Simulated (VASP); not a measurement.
# Sn3Ge5Te8 (R-3m) in VASP: a series of runs

Runs on Sn3Ge5Te8. Level: PBEsol. Tasks: relaxation of cell and atoms.

Everything below comes from runs of VASP 6.6.1. Logs are shortened: lines on timing, memory, paths and dates and some standing lists are left out, and cuts for length are marked.

**1. The crystal as given**

The structure is trigonal, space group R-3m (No. 166). The conventional cell has a = 8.651 Å, b = 8.651 Å, c = 21.192 Å, α = 90.00°, β = 90.00°, γ = 120.00°. Ge (site symmetry 2/m) has 6 Te at 3.06 Å as nearest neighbours. Ge (site symmetry -3m) has 6 Te at 3.06 Å as nearest neighbours. Ge (site symmetry -3m) is surrounded by 6 Te at 3.06 Å. Sn (site symmetry 2/m) has 6 Te at 3.06 Å as nearest neighbours. Around Te (site symmetry m) lie 4 Ge at 3.06 Å and 2 Sn at 3.06 Å. Around Te (site symmetry 3m) lie 3 Ge at 3.06 Å and 3 Sn at 3.06 Å.

The cell was built by a generator and needn't be a form met in nature.

**2. Relaxation of cell and atoms, PBEsol**

Contents of INCAR:

```
SYSTEM = Sn3Ge5Te8
  PREC = Accurate
  ENCUT = 600
  EDIFF = 1E-6
  ISMEAR = 0
  SIGMA = 0.03
  LREAL = .False.
  LASPH = .True.
  NELM = 80
  ALGO = Normal
  ISIF = 3
  LWAVE = .False.
  LCHARG = .False.
  GGA = PS
  IBRION = 2
  NSW = 90
  EDIFFG = -0.01
  KPAR = 4
```

Contents of KPOINTS:

```
regular mesh
0
Gamma
  6 6 5
  0 0 0
```

Contents of POSCAR:

```
Sn3Ge5Te8
1.0
   -6.1175338000      6.1175338000      0.0000000000
   -6.1175338000      0.0000000000      6.1175338000
    0.0000000000      6.1175338000      6.1175338000
Ge Sn Te
5 3 8
Direct
    0.0000000000      0.0000000000      0.0000000000
    0.5000000000      0.0000000000      0.0000000000
    0.0000000000      0.5000000000      0.0000000000
    0.0000000000      0.0000000000      0.5000000000
    0.5000000000      0.5000000000      0.0000000000
    0.5000000000      0.0000000000      0.5000000000
    0.0000000000      0.5000000000      0.5000000000
    0.5000000000      0.5000000000      0.5000000000
    0.7500000000      0.7500000000      0.7500000000
    0.2500000000      0.7500000000      0.7500000000
    0.7500000000      0.2500000000      0.7500000000
    0.7500000000      0.7500000000      0.2500000000
    0.2500000000      0.2500000000      0.7500000000
    0.2500000000      0.7500000000      0.2500000000
    0.7500000000      0.2500000000      0.2500000000
    0.2500000000      0.2500000000      0.2500000000
```

Potentials or basis: VASP PAW PBE potentials, release 64 (Ge_d, Sn_d, Te).

Command:

```console
$ cat potpaw_PBE.64/Ge_d/POTCAR potpaw_PBE.64/Sn_d/POTCAR potpaw_PBE.64/Te/POTCAR > POTCAR
$ mpirun -np 4 vasp_std > vasp.out
```

OUTCAR:

```text
SYSTEM = Sn3Ge5Te8
   PREC = Accurate
   ENCUT = 600
   EDIFF = 1E-6
   ISMEAR = 0
   LREAL = .False.
   LASPH = .True.
   NELM = 80
   ISIF = 3
   GGA = PS
   IBRION = 2
   NSW = 90
   EDIFFG = -0.01

 ion  position               nearest neighbor table
   1  0.000  0.000  0.000-  10 3.06  11 3.06  12 3.06  13 3.06  14 3.06  15 3.06
   2  0.500  0.000  0.000-   9 3.06  11 3.06  12 3.06  13 3.06  14 3.06  16 3.06
   3  0.000  0.500  0.000-   9 3.06  10 3.06  12 3.06  13 3.06  15 3.06  16 3.06
   4  0.000  0.000  0.500-   9 3.06  10 3.06  11 3.06  14 3.06  15 3.06  16 3.06
   5  0.500  0.500  0.000-   9 3.06  10 3.06  11 3.06  14 3.06  15 3.06  16 3.06
   6  0.500  0.000  0.500-   9 3.06  10 3.06  12 3.06  13 3.06  15 3.06  16 3.06
[... 8 lines left out ...]
  15  0.750  0.250  0.250-   1 3.06   3 3.06   4 3.06   5 3.06   6 3.06   8 3.06
  16  0.250  0.250  0.250-   2 3.06   3 3.06   4 3.06   5 3.06   6 3.06   7 3.06

  LATTYP: Found a face centered cubic cell.
 ALAT       =    12.2350676000

  Lattice vectors:

 A1 = (  -6.1175338000,   6.1175338000,   0.0000000000)
 A2 = (  -6.1175338000,   0.0000000000,   6.1175338000)
 A3 = (   0.0000000000,   6.1175338000,   6.1175338000)

Analysis of symmetry for initial positions (statically):
=====================================================================
 Subroutine PRICEL returns:
 Original cell was already a primitive cell.

 Routine SETGRP: Setting up the symmetry group for a
 face centered cubic supercell.

 Subroutine GETGRP returns: Found 12 space group operations
 (whereof  4 operations were pure point group operations)
 out of a pool of 48 trial point group operations.

The static configuration has the point symmetry C_2h.
 The point group associated with its full space group is D_3d.

Analysis of symmetry for dynamics (positions and initial velocities):
=====================================================================
 Subroutine PRICEL returns:
 Original cell was already a primitive cell.

 Routine SETGRP: Setting up the symmetry group for a
 face centered cubic supercell.

 Subroutine GETGRP returns: Found 12 space group operations
 (whereof  4 operations were pure point group operations)
 out of a pool of 48 trial point group operations.

The dynamic configuration has the point symmetry C_2h.
 The point group associated with its full space group is D_3d.

 Subroutine INISYM returns: Found 12 space group operations
 (whereof  4 operations are pure point group operations),
 and found     1 'primitive' translations

----------------------------------------------------------------------------------------

                                     Primitive cell

  volume of cell :     457.8879

  direct lattice vectors                    reciprocal lattice vectors
    -6.117533800  6.117533800  0.000000000    -0.081732282  0.081732282 -0.081732282
    -6.117533800  0.000000000  6.117533800    -0.081732282 -0.081732282  0.081732282
     0.000000000  6.117533800  6.117533800     0.081732282  0.081732282  0.081732282

  length of vectors
     8.651499268  8.651499268  8.651499268     0.141564466  0.141564466  0.141564466

  position of ions in fractional coordinates (direct lattice)
     0.000000000  0.000000000  0.000000000
     0.500000000  0.000000000  0.000000000
     0.000000000  0.500000000  0.000000000
     0.000000000  0.000000000  0.500000000
     0.500000000  0.500000000  0.000000000
     0.500000000  0.000000000  0.500000000
[... 8 lines left out ...]
     0.750000000  0.250000000  0.250000000
     0.250000000  0.250000000  0.250000000

  ion indices of the primitive-cell ions
   primitive index   ion index
                 1           1
                 2           2
                 3           3
                 4           4
                 5           5
                 6           6
[... 8 lines left out ...]
                15          15
                16          16

----------------------------------------------------------------------------------------

 KPOINTS: regular mesh

Automatic generation of k-mesh.
 Grid dimensions read from file:
 generate k-points for:    6    6    5

 Generating k-lattice:

  Cartesian coordinates                     Fractional coordinates (reciprocal lattice)
[... 76 lines left out ...]
   ISPIN  =      1    spin polarized calculation?
   LNONCOLLINEAR =      F non collinear calculations
   LSORBIT =      F    spin-orbit coupling
   LASPH  =      T    aspherical Exc in radial PAW
   ENCUT  =  600.0 eV  44.10 Ry    6.64 a.u.  17.28 17.28 17.28*2*pi/ulx,y,z
   NELM   =     80;   NELMIN=  2; NELMDL= -5     # of ELM steps
   EDIFF  = 0.1E-05   stopping-criterion for ELM
   LREAL  =      F    real-space projection
   EDIFFG = -.1E-01   stopping-criterion for IOM
   NSW    =     90    number of steps for IOM
   IBRION =      2    ionic relax: 0-MD 1-quasi-New 2-CG
   NFREE  =      1    steps in history (QN), initial steepest desc. (CG)
   ISIF   =      3    stress and relaxation
   ISYM   =      2    0-nonsym 1-usesym 2-fastsym
   POTIM  = 0.5000    time-step for ionic-motion
   TEBEG  =    0.0;   TEEND  =   0.0 temperature during run
   PSTRESS=    0.0 pullay stress
   NELECT =     160.0000    total number of electrons
   NUPDOWN=      -1.0000    fix difference up-down
   EMIN   =  10.00;   EMAX   =-10.00  energy-range for DOS
   EFERMI =   0.00;   METHOD = LEGACY
   ISMEAR =     0;   SIGMA  =   0.03  broadening in eV -4-tet -1-fermi 0-gaus
   EFERMI_NEDOS =   21; number of points for ismear=-14 and -15
   IALGO  =     38    algorithm
   IMIX   =      4    mixing-type and parameters
     AMIX     =   0.40;   BMIX     =  1.00
     AMIX_MAG =   1.60;   BMIX_MAG =  1.00
  volume/ion in A,a.u.               =      28.62       193.12
  Fermi-wavevector in a.u.,A,eV,Ry     =   1.153086  2.179017 18.090413  1.329608
  Thomas-Fermi vector in A             =   2.289733
   LORBIT       =      0    0 simple, 1 ext, 2 COOP (PROOUT), +10 PAW based schemes
   GGA     = PS    functional components
   LHFCALC =     F    Hartree Fock is set to
   AEXX    =    0.0000 exact exchange contribution
   IVDW    =     0    specifies the selected vdW correction
   LEPSILON=     F    determine dielectric tensor
   LRPA    =     F    only Hartree local field effects (RPA)
 conjugate gradient relaxation of ions
 non-spin polarized calculation
 Gauss-broadening in eV      SIGMA  =   0.03
  energy-cutoff  :      600.00
  volume of cell :      457.89
 maximum number of plane-waves:     15353
 NGX is ok and might be reduce to    70
   NGX = 35   NGY = 35   NGZ = 35

--------------------------------------- Ionic step        1  -------------------------------------------

 number of electron     159.9999945 magnetization

 Free energy of the ion-electron system (eV)
  ---------------------------------------------------
  ext. energy  EPLUGINS =         0.00000000
  ---------------------------------------------------
  free energy    TOTEN  =       -67.68309416 eV

  energy without entropy =      -67.68266805  energy(sigma->0) =      -67.68288110

------------------------ aborting loop because EDIFF is reached ----------------------------------------

  FORCE on cell =-STRESS in cart. coord.  units (eV):
  Direction    XX          YY          ZZ          XY          YZ          ZX
  --------------------------------------------------------------------------------------
  -------------------------------------------------------------------------------------
  Total       -3.9026432     -3.9026432     -3.9026432     -0.0505496     -0.0505496     -0.0505496
  in kB      -13.6555846    -13.6555846    -13.6555846     -0.1768762     -0.1768762     -0.1768762
  external PRESSURE =     -13.6555846 kB  Pullay stress =       0.0000000 kB
[... 187 lines left out ...]
--------------------------------------- Ionic step        5  -------------------------------------------

 number of electron     159.9999968 magnetization

 E-fermi :   6.8639     XC(G=0): -10.0007

 val. band max:        6.8449761826   @ k =   0.0000   0.0000   0.0000
 cond. band min:       6.8665437737   @ k =   0.0000   0.0000   0.0000
 fundamental gap:      0.0215675911
 Fermi energy:         6.8638873479

 k-point     1 :       0.0000    0.0000    0.0000
  band No.  band energies     occupation
      1     -18.3025      2.00000
      2     -18.3025      2.00000
      3     -18.3020      2.00000
      4     -18.3020      2.00000
      5     -18.2965      2.00000
      6     -18.2961      2.00000
[... 2269 lines left out ...]
     91       9.4795      0.00000
     92       9.6358      0.00000

 [... further k-points ...]

 [bands above 92 left out]

------------------------ aborting loop because EDIFF is reached ----------------------------------------

  FORCE on cell =-STRESS in cart. coord.  units (eV):
  Direction    XX          YY          ZZ          XY          YZ          ZX
  --------------------------------------------------------------------------------------
  -------------------------------------------------------------------------------------
  Total        0.7080379      0.7080379      0.7080379      0.1105710      0.1105710      0.1105710
  in kB        2.5725917      2.5725917      2.5725917      0.4017497      0.4017497      0.4017497
  external PRESSURE =       2.5725917 kB  Pullay stress =       0.0000000 kB
[... 87 lines left out ...]
--------------------------------------- Ionic step        7  -------------------------------------------

 number of electron     159.9999954 magnetization

 Free energy of the ion-electron system (eV)
  ---------------------------------------------------
  ext. energy  EPLUGINS =         0.00000000
  ---------------------------------------------------
  free energy    TOTEN  =       -68.04308313 eV

  energy without entropy =      -68.04279509  energy(sigma->0) =      -68.04293911

 E-fermi :   6.8054     XC(G=0):  -9.9788

 val. band max:        6.7883807541   @ k =   0.0000   0.0000   0.0000
 cond. band min:       6.8054189204   @ k =   0.0000   0.0000   0.0000
 fundamental gap:      0.0170381663
 Fermi energy:         6.8053612952

 k-point     1 :       0.0000    0.0000    0.0000
  band No.  band energies     occupation
      1     -18.3659      2.00000
      2     -18.3659      2.00000
      3     -18.3655      2.00000
      4     -18.3655      2.00000
      5     -18.3600      2.00000
      6     -18.3596      2.00000
[... 2269 lines left out ...]
     91       9.4281      0.00000
     92       9.5705      0.00000

 [... further k-points ...]

 [bands above 92 left out]

------------------------ aborting loop because EDIFF is reached ----------------------------------------

  FORCE on cell =-STRESS in cart. coord.  units (eV):
  Direction    XX          YY          ZZ          XY          YZ          ZX
  --------------------------------------------------------------------------------------
  -------------------------------------------------------------------------------------
  Total        0.0027050      0.0027050      0.0027050      0.0736906      0.0736906      0.0736906
  in kB        0.0097808      0.0097808      0.0097808      0.2664482      0.2664482      0.2664482
  external PRESSURE =       0.0097808 kB  Pullay stress =       0.0000000 kB
[... 31 lines left out ...]
  FREE ENERGIE OF THE ION-ELECTRON SYSTEM (eV)
  ---------------------------------------------------
  free  energy   TOTEN  =       -68.0430831323 eV

  energy  without entropy=      -68.0427950887  energy(sigma->0) =      -68.04293911

 reached required accuracy - stopping structural energy minimisation
```

It took 83 min on 4 MPI ranks of Intel Xeon Platinum 8488C (Sapphire Rapids), shared host; peak memory 2.3 GiB.

What came out:

| Quantity | Value |
| --- | --- |
| Free energy | -68.0431 eV |
| Relaxed volume | 27.69 Å³/atom |
| Relaxed cell | a = 8.556 Å, b = 8.556 Å, c = 8.559 Å, α = 60.01°, β = 60.01°, γ = 60.00° |
| Space group after relaxing (to 0.05 Å) | R-3m (No. 166) |
| Energy gained by relaxing | 22.5 meV/atom |
| Ionic steps | 7 |
| Pressure after relaxing | 0.0 GPa |
| Largest force after relaxing | 0.006 eV/Å |
| Band gap on the k mesh | none (metal or under the smearing width) |

Forces in eV/Å, atoms in the order of the input:
```
Ge   0.000  0.000  0.000
Ge   0.000  0.000  0.000
Ge   0.000  0.000  0.000
Ge   0.000  0.000  0.000
Ge   0.000  0.000  0.000
Sn   0.000  0.000  0.000
Sn   0.000  0.000  0.000
Sn   0.000  0.000  0.000
Te   0.000  0.001  0.001
Te   0.001  0.000  0.001
Te   0.001  0.001  0.000
Te  -0.004 -0.004 -0.004
Te   0.004  0.004  0.004
Te  -0.001 -0.001  0.000
Te  -0.001  0.000 -0.001
Te   0.000 -0.001 -0.001
```

The path:
| step | energy change (eV) | largest force (eV/Å) | pressure (GPa) | volume (Å³) |
| --- | --- | --- | --- | --- |
| 1 | 0.0000 | 0.7361 | -1.37 | 457.89 |
| 2 | -0.1972 | 0.5890 | 0.29 | 441.91 |
| 3 | -0.2183 | 0.5068 | 1.18 | 434.53 |
| 4 | -0.3390 | 0.1728 | 0.57 | 438.55 |
| 5 | -0.3580 | 0.0188 | 0.26 | 440.96 |
| 6 | -0.3596 | 0.0165 | -0.11 | 444.08 |
| 7 | -0.3600 | 0.0064 | 0.00 | 443.11 |

Final structure:
```
CELL_PARAMETERS angstrom
-6.05001 6.05001 0.00000
-6.05001 0.00000 6.05001
0.00197 6.05198 6.05198
ATOMIC_POSITIONS crystal
Ge 0.00000 0.00000 0.00000
Ge 0.50000 0.00000 0.00000
Ge 0.00000 0.50000 0.00000
Ge 0.00000 0.00000 0.50000
Ge 0.50000 0.50000 0.00000
Sn 0.50000 0.00000 0.50000
Sn 0.00000 0.50000 0.50000
Sn 0.50000 0.50000 0.50000
Te 0.75001 0.75001 0.76210
Te 0.23788 0.75001 0.76210
Te 0.75001 0.23788 0.76210
Te 0.75607 0.75607 0.23178
Te 0.24393 0.24393 0.76822
Te 0.24999 0.76212 0.23790
Te 0.76212 0.24999 0.23790
Te 0.24999 0.24999 0.23790
```

Levels at points of the mesh, in eV from the Fermi level:
| k point | band 76 | band 77 | band 78 | band 79 | band 80 | band 81 | band 82 | band 83 | band 84 | band 85 |
| --- | --- | --- | --- | --- | --- | --- | --- | --- | --- | --- |
| (0.00, 0.00, 0.00) | -1.66 | -0.59 | -0.02 | -0.02 | -0.02 | 0.00 | 0.05 | 0.05 | 0.10 | 0.12 |
| (0.50, 0.00, 0.00) | -1.97 | -1.95 | -1.93 | -1.10 | -0.84 | 1.41 | 1.42 | 1.50 | 1.52 | 1.63 |
| (0.50, 0.50, 0.00) | -1.13 | -1.12 | -1.10 | -0.78 | -0.66 | 0.57 | 0.70 | 0.75 | 0.76 | 0.86 |

Caveat: the PAW data sets were made with another functional, which shifts forces and pressure a little.

(Part 1 of 2 ends here.)
